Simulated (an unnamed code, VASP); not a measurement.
# ZnSe in two plane-wave programs

Aim: how closely do two programs agree when they are given the same cell, functional and k mesh? The cell is generated by rule, not measured, and may not be a known phase. Of the first pair: The structure shown is the start of the unnamed-code relaxation below; VASP solves that cell, so the two are compared at the walk's first step.

Main program and level: unnamed code; plane waves, with VASP 6.6.1 beside it; LDA.

### Step 1. The structure

Symmetry: R3m, No. 160, trigonal system. The conventional cell has a = 4.002 Å, b = 4.002 Å, c = 10.039 Å, α = 90.00°, β = 90.00°, γ = 120.00°. Nearest to Zn lie 4 Se at 2.46 to 2.51 Å. Nearest to Se lie 4 Zn at 2.46 to 2.51 Å. Farther neighbours and most contacts between anions are not listed.

### Step 2. The unnamed code: relaxation, LDA

The unnamed code runs on its default PAW (the set named soft_2) files.

The two programs are compared at the cell with which this relaxation starts, whose forces are those of its first step.

input.yaml reads:

```yaml
crystal:
  lattice:
    - [4.002, 0.0, 0.0]
    - [-2.001, 3.4658336659, 0.0]
    - [0.0, 0.0, 10.0393512148]
  atoms:
    - { symbol: Zn, position: [0.0, 0.0, 0.0] }
    - { symbol: Se, position: [0.0, 0.0, 0.25] }
    - { symbol: Zn, position: [0.3333333333, 0.6666666667, 0.3333333333] }
    - { symbol: Se, position: [0.3333333333, 0.6666666667, 0.5833333333] }
    - { symbol: Zn, position: [0.6666666667, 0.3333333333, 0.6666666667] }
    - { symbol: Se, position: [0.6666666667, 0.3333333333, 0.9166666667] }
kpoints:
  mp_grid: { grid: [8, 8, 4] }
scf:
  occupations: { method: fixed }
  max_iter: 120
hamiltonian:
  xc: lda
output: {}
relax:
  f_tol: 0.01
  max_steps: 40
  cell: { fix: [a, b, angles] }
```

Started as:

```sh
$ dft run input.yaml --threads 4 --pin off --max-ram 10240MiB --backend cpu --events-out ev --progress --plain --runs-dir out
```

Numbers of over 12 decimals in the logs are rounded to 6 here.

What it wrote:

```text
Engine: dft, x86_64-unknown-linux-gnu
Pseudopotentials: kind: paw
Pseudopotential: Zn, paw, valence charge 12, recommended cutoff 420 eV (normal), Zn.paw
Pseudopotential: Se, paw, valence charge 16, recommended cutoff 420 eV (normal), Se.paw
Functional definition: SPW92
  exchange = slater_x
  correlation = pw_c
Crystal: 6 atoms, lattice volume = 139.248 Å³
Basis set: ecut = 420 eV, 2757 PW (Γ)
Bands: 51, of which v1, the nominal top of the filled ones, is band 42 counted from 1 (41 counted from 0)
Symmetry: 18 space group operations
Space group: R3m (ITA 160), of the structure as read, at distance tolerance 5.2e-5 Å
k-points: 35 of 256 (time reversal used)
Non-local potential: Zn, projectors of the file, l = 0: 2, l = 1: 2, l = 2: 3, l = 3: 1
Non-local potential: Se, projectors of the file, l = 0: 2, l = 1: 2, l = 2: 3, l = 3: 1
PAW form: soft (Blöchl's): semilocal exchange-correlation on the pseudo side does not see the compensation charge
PAW frozen core: Zn, regenerated for the run's functional, and the local potential with it (the file was generated under x = pbe(κ = 0.804, μ = 0.219515), c = pbe(β = 0.066725))
PAW frozen core: Se, regenerated for the run's functional, and the local potential with it (the file was generated under x = pbe(κ = 0.804, μ = 0.219515), c = pbe(β = 0.066725))
PAW one-centre angular grid: Zn, 590 points (default); XC on 64 Gauss nodes
PAW one-centre angular grid: Se, 590 points (default); XC on 64 Gauss nodes
Initial density: superposition of atomic densities (neutral atoms: chi_scale 0, normalization atom), corrected by the library's trained network
Initial wavefunctions: pseudopotential atomic-orbital guess
Functional: x = slater, c = lda
SCF iter   1: F=—  HF=-25892.398507 eV  |F-HF|=—  |Δ(HF+E_count)|=         —  Δρ=5.34e-3  dr2=2.51e-2  ethr=1.77e-3  ⟨swp⟩=5.1  Hψ=6095  notcnv=0  defer=224
preconditioner: auto → Resta (q_TF=auto, 2.508 Å⁻¹)  ε∞=5.4  [insulator: Δε(μ)=0.885 eV  Ē_g=10.989 eV  n_scr=38 (ndim 8)  ℏωp=23.1 eV  f_vac=0.126  ε∞_Penn≈5.4]
SCF iter   2: F=—  HF=-25892.392038 eV  |F-HF|=—  |Δ(HF+E_count)|=   6.47e-3  Δρ=2.49e-3  dr2=7.24e-3  ethr=2.99e-5  ⟨swp⟩=2.0  Hψ=2981  notcnv=0  defer=239
SCF iter   3: F=—  HF=-25892.391083 eV  |F-HF|=—  |Δ(HF+E_count)|=   9.55e-4  Δρ=1.68e-3  dr2=1.99e-3  ethr=8.62e-6  ⟨swp⟩=2.1  Hψ=2571  notcnv=0  defer=205
automatic band count: iteration 3 solves 50 bands in place of 51: the levels show a gap, and the empty bands left out lie too high to hold charge; the band table lists the bands solved (type scf.n_extra_bands for more)
SCF iter   4: F=—  HF=-25892.390397 eV  |F-HF|=—  |Δ(HF+E_count)|=   6.86e-4  Δρ=3.14e-4  dr2=1.30e-4  ethr=2.37e-6  ⟨swp⟩=2.0  Hψ=2569  notcnv=0  defer=204
SCF iter   5: F=—  HF=-25892.390408 eV  |F-HF|=—  |Δ(HF+E_count)|=   1.10e-5  Δρ=1.19e-4  dr2=2.28e-5  ethr=1.55e-7  ⟨swp⟩=2.0  Hψ=2155  notcnv=0  defer=101
SCF iter   6: F=—  HF=-25892.390417 eV  |F-HF|=—  |Δ(HF+E_count)|=   8.59e-6  Δρ=1.97e-5  dr2=7.80e-7  ethr=2.71e-8  ⟨swp⟩=2.0  Hψ=1828  notcnv=0  defer=97
SCF iter   7: F=-25892.390417 eV  HF=-25892.390417 eV  |F-HF|=1.20e-8  |Δ(HF+E_count)|=   3.78e-7  Δρ=4.66e-6  dr2=3.20e-8  ethr=1.19e-10  ⟨swp⟩=4.5  Hψ=6370  notcnv=0
SCF 1 converged in 7 iterations: F = -25892.390417 eV  dr2 = 3.20e-8
  greatest PAW one-centre occupation: 1.000 electrons in one spin orbital (limit 2), on the Se atom at site 5 (counted from 0), in its partial waves of l = 2
relax step   1: F+E_penalty+E_count = -25892.39041694 eV  Δ(F+E_penalty+E_count) = +0.000e0 eV  max|allowed force component| = 8.992e-2 eV/Å  Δτ_max = 0.0000 Å  P = -4.381 GPa  Ω = 139.248 Å³  fix = [a, b, alpha, beta, gamma]  reactions: a -3.612, b -3.612 GPa  (7 SCF iters, dr2 threshold 1.00e-7 eV, accepted)
[...]
relax step   2: F+E_penalty+E_count = -25892.52003189 eV  Δ(F+E_penalty+E_count) = -1.296e-1 eV  max|allowed force component| = 7.298e-2 eV/Å  Δτ_max = 0.0192 Å  P = -1.866 GPa  Ω = 133.030 Å³  energy of the carried Pulay correction = +1.589e-3 eV  fix = [a, b, alpha, beta, gamma]  reactions: a -2.320, b -2.320 GPa  (6 SCF iters, dr2 threshold 6.00e-7 eV, accepted)
[...]
relax step   3: F+E_penalty+E_count = -25892.52300755 eV  Δ(F+E_penalty+E_count) = -2.976e-3 eV  max|allowed force component| = 6.202e-3 eV/Å  Δτ_max = 0.0016 Å  P = -1.401 GPa  Ω = 132.094 Å³  energy of the carried Pulay correction = +1.834e-3 eV  fix = [a, b, alpha, beta, gamma]  reactions: a -2.185, b -2.185 GPa  (5 SCF iters, dr2 threshold 6.00e-7 eV, accepted)
[...]
relax step   4: F+E_penalty+E_count = -25892.52309389 eV  Δ(F+E_penalty+E_count) = -8.635e-5 eV  max|allowed force component| = 6.034e-4 eV/Å  Δτ_max = 0.0015 Å  P = -1.501 GPa  Ω = 132.304 Å³  energy of the carried Pulay correction = +1.779e-3 eV  fix = [a, b, alpha, beta, gamma]  reactions: a -2.253, b -2.253 GPa  (4 SCF iters, dr2 threshold 7.00e-8 eV, accepted)
[...]
relax step   5: F+E_penalty+E_count = -25892.52148272 eV  Δ(F+E_penalty+E_count) = +1.611e-3 eV  max|allowed force component| = 3.546e-4 eV/Å  Δτ_max = 0.0000 Å  P = -1.503 GPa  Ω = 132.304 Å³  fix = [a, b, alpha, beta, gamma]  reactions: a -2.253, b -2.253 GPa  stress off target by 2.79e-3 GPa on what of the cell is left free  SCF on the basis re-selected at this cell (its energy is not comparable with the rows above)  (7 SCF iters)
basis re-selected at this cell: Δ(F+E_penalty+E_count) = +1.611e-3 eV, ΔP = -0.002 GPa vs the last step (what re-selecting the basis moved, of the pressure what is left beyond the Pulay correction that the steps carried, after the strain that the cell walked since its last selection, with what the two solves' SCF thresholds leave and, on support functions, any second-order correction that the steps lacked; it is no measure of the basis error at this ecutwfc). The dense FFT grid was sized anew with the basis: this SCF ran on 27×27×64 points, the steps before it on 27×27×72, so part of this shift can come from that change (see relax.cell in the input reference). [rest of the remark cut]
SCF converged after 7 iterations
Free energy (F): -25892.521483 eV
Harris-Foulkes:  -25892.521483 eV  (|F-HF|=1.46e-11)
Internal energy: -25892.521483 eV  (E = F + TS)
E sigma→0 (E₀):  -25892.521483 eV
Fermi energy:    6.990805 eV
--- Per-component energies (eV) ---
  E_band       = -1153.152975
  E_kinetic    = 754.676415
  E_local      = -13067.353147  (includes V_loc(G=0)·N_el)
  E_nonlocal   = 82.617421
  E_hartree    = 6043.714324
  E_xc         = -718.274788
  E_vxc        = -457.301129  (∫ρ·V_xc dr)
  E_paw        = -10749.529791  (= ΣΔE_a)
  E_vpaw       = -553.218752  (= ΣTr[D̂ρ^β])
  E_aug_tail   = -0.002825  (compensation charges beyond the density's cutoff)
  E_ewald      = -8249.692603
  E_core_change = 11.323511  (= ΣΔE_core)
  E_smearing   = -0.000000  (= −TS)
  E_closure    = 0.000000  (closes the sum)
  Σ components = -25892.521483   (vs F -25892.521483, Δ=0.00e0)
--- Forces (eV/Å), atoms counted from 1 ---
  atom   1  Zn     0.00000000     0.00000000     0.00035455
  atom   2  Se    -0.00000000    -0.00000000    -0.00035467
  atom   3  Zn     0.00000000     0.00000000     0.00035455
  atom   4  Se     0.00000000    -0.00000000    -0.00035467
  atom   5  Zn    -0.00000000     0.00000000     0.00035455
  atom   6  Se     0.00000000    -0.00000000    -0.00035467
  max |Σ_I F_I| component: 3.69e-7 eV/Å
--- Stress (GPa, compression-positive) ---
       -2.253336       0.000000       0.000000
        0.000000      -2.253336       0.000000
        0.000000       0.000000      -0.002786
  P = ⅓ Tr σ = -1.5032 GPa (-15.032 kbar)
--- Relaxed structure (4 steps of the walk, 4 accepted, 1 SCFs on fresh bases) ---
  F+E_penalty+E_count = -25892.52148272 eV   max|allowed force component| = 3.546e-4 eV/Å   (the final SCF, on the basis selected at the relaxed cell)
  cell:  # Å, volume = 132.3038 Å³
    - [4.002000, 0, 0]
    - [-2.001000, 3.465834, 0]
    - [0, 0, 9.538662]
  atoms:
    - { symbol: Zn, position: [-5.988026978461782e-19, -1.7108648509890803e-19, -0.00159598] }
    - { symbol: Se, position: [5.988026978461782e-19, 1.7108648509890812e-19, 0.251596] }
    - { symbol: Zn, position: [0.333333, 0.666667, 0.331737] }
    - { symbol: Se, position: [0.333333, 0.666667, 0.584929] }
    - { symbol: Zn, position: [0.666667, 0.333333, 0.665071] }
    - { symbol: Se, position: [0.666667, 0.333333, 0.918263] }
```

It took 17 s on 4 threads of Intel Xeon Platinum 8259CL at 2.50GHz (Skylake/Cascade Lake), shared host; peak memory 0.6 GiB.

### Step 3. VASP: single point, LDA, start cell, pair 1

The same cell, functional (in two slightly different forms) and mesh now go to VASP, with its own data sets.

Lines of VASP's logs that name or quote its potential files are left out.

INCAR reads:

```
SYSTEM = ZnSe
PREC = Accurate
ENCUT = 400
EDIFF = 1E-06
NELM = 120
ISMEAR = 0
SIGMA = 0.01
LREAL = .FALSE.
ALGO = Normal
GGA = PW92
NBANDS = 33
LORBIT = 11
LWAVE = .FALSE.
LCHARG = .FALSE.
ISIF = 2
LASPH = .TRUE.
GGA_COMPAT = .FALSE.
EFERMI = MIDGAP
KPAR = 2
```

POSCAR reads:

```
ZnSe
1.0
    4.0020000000      0.0000000000      0.0000000000
   -2.0010000000      3.4658340000      0.0000000000
    0.0000000000      0.0000000000     10.0393510000
Zn Se
3 3
Direct
    1.0000000000      0.0000000000      0.0000000000
    0.3333333333      0.6666666667      0.3333333333
    0.6666666667      0.3333333333      0.6666666667
    1.0000000000      0.0000000000      0.2500000249
    0.3333333333      0.6666666667      0.5833333582
    0.6666666667      0.3333333333      0.9166666916
```

KPOINTS reads:

```
Automatic mesh
0
Gamma
8 8 4
0 0 0
```

PAW data sets: Zn and Se (LDA family, release 64).

Started as:

```sh
$ mpirun -np 2 vasp_std
```

What it wrote:

```text
[banner, memory and clock lines left out]
running    2 mpi-ranks, on    1 nodes
 distrk:  each k-point on    1 cores,    2 groups
 distr:  one band on    1 cores,    1 groups

 POSCAR found type information on POSCAR ZnSe
 POSCAR found :  2 types and       6 ions
|                                                                             |
|               ----> ADVICE to this user running VASP <----                  |
|                                                                             |
|     You enforced a specific xc type in the INCAR file but a different       |
|     [... a line on the potential file left out ...]
|     I HOPE YOU KNOW WHAT YOU ARE DOING!                                     |
|                                                                             |

 LDA part: xc-table for (Slater(with rela. corr.)+PW92), standard interpolation
 POSCAR, INCAR and KPOINTS ok, starting setup
 FFT: planning ... GRIDC
 FFT: planning ... GRID_SOFT
 FFT: planning ... GRID
 WAVECAR not read
 entering main loop
       N       E                     dE             d eps       ncg     rms          rms(c)
DAV:   1     0.339889957209E+03    0.33989E+03   -0.21893E+04  2310   0.156E+03
DAV:   2     0.120535700131E+02   -0.32784E+03   -0.31964E+03  2450   0.352E+02
DAV:   3    -0.220634906272E+02   -0.34117E+02   -0.33875E+02  2743   0.118E+02
DAV:   4    -0.228728400811E+02   -0.80935E+00   -0.80818E+00  2656   0.185E+01
DAV:   5    -0.228806486280E+02   -0.78085E-02   -0.78053E-02  2832   0.173E+00    0.802E+00
DAV:   6    -0.220017407753E+02    0.87891E+00   -0.22689E+00  3115   0.346E+01    0.614E+00
DAV:   7    -0.219738343911E+02    0.27906E-01   -0.14534E+00  2498   0.627E+00    0.214E+00
DAV:   8    -0.219603820554E+02    0.13452E-01   -0.47705E-02  2900   0.238E+00    0.568E-01
DAV:   9    -0.219585529380E+02    0.18291E-02   -0.11619E-02  3005   0.150E+00    0.127E-01
DAV:  10    -0.219585441554E+02    0.87826E-05   -0.60613E-04  2780   0.315E-01    0.718E-02
DAV:  11    -0.219585714528E+02   -0.27297E-04   -0.15674E-04  3157   0.101E-01    0.114E-02
DAV:  12    -0.219585674747E+02    0.39781E-05   -0.44058E-05  2997   0.105E-01    0.479E-03
DAV:  13    -0.219585677018E+02   -0.22718E-06   -0.40073E-06  2304   0.224E-02
   1 F= -.21958568E+02 E0= -.21958568E+02  d E =0.000000E+00
```

[end of part 1 of 2]

[Lines on the potential files, build, host, timing and source positions are cut from VASP's logs without a mark.]

[Logs are printed without paths, hosts, clocks, repeated set-up lines and the standing remarks that a program may print on its own settings, such as how far it seeks lower states.]

[Hosts, paths, dates, database ids (printed as entryN), source tags and the programs' standing remarks are cut or masked in the printed files.]

[VASP runs that did not converge can be left out without a line of their own.]
